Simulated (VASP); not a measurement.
Cd2SO:

```
O Cd S
1.0
     3.91897    0.07740    0.00000
     0.07740    3.91897    0.00000
     0.00000    0.00000    5.28804
O Cd S
1 2 1
Direct
  0.00000 0.00000 0.00000
  0.00000 0.50000 0.79685
  0.50000 0.00000 0.20315
  0.50000 0.50000 0.50000
```

The cell was built by a generator and needn't be a form met in nature.

The cell isn't the ideal one: shear_xy strain +4.0%.

Base run:

| Item | Value |
| --- | --- |
| Program | VASP 6.6.1 |
| Functional | PBE |
| Potentials or basis | VASP PAW PBE potentials, release 64 (O, Cd, S) |
| Cutoff | 520 eV |
| k mesh | 6 × 6 × 6 |
| Occupations | fermi-dirac, width 0.02 eV |
| Spin | no spin polarisation |

Its results: band gap on the k mesh 0.06 eV, direct; pressure 3.0 GPa; largest force 0.148 eV/Å.

Task: The run is repeated on the same cell with these changes: functional from PBE to r2SCAN; further incar settings from ALGO = Fast; EDIFF = 1e-07; NBANDS = 26 to ALGO = Normal; EDIFF = 1e-07; NBANDS = 26. What comes out?

Result: Band gap on the k mesh 0.30 eV, direct; pressure 0.7 GPa; largest force 0.047 eV/Å.

Caveats: the PAW data sets were made with another functional, which shifts forces and pressure a little (some runs).

Wall-clock times with 4 atoms in the input: PBE single point, 56 s; r2SCAN single point, 3.5 min. They ran on one MPI rank of AMD EPYC 9R45 (Zen 5). Launch command: `mpirun -np 1 vasp_std > vasp.out`. The times give a sense of scale, and aren't a controlled comparison. The hosts were shared with other jobs, which can slow a run.
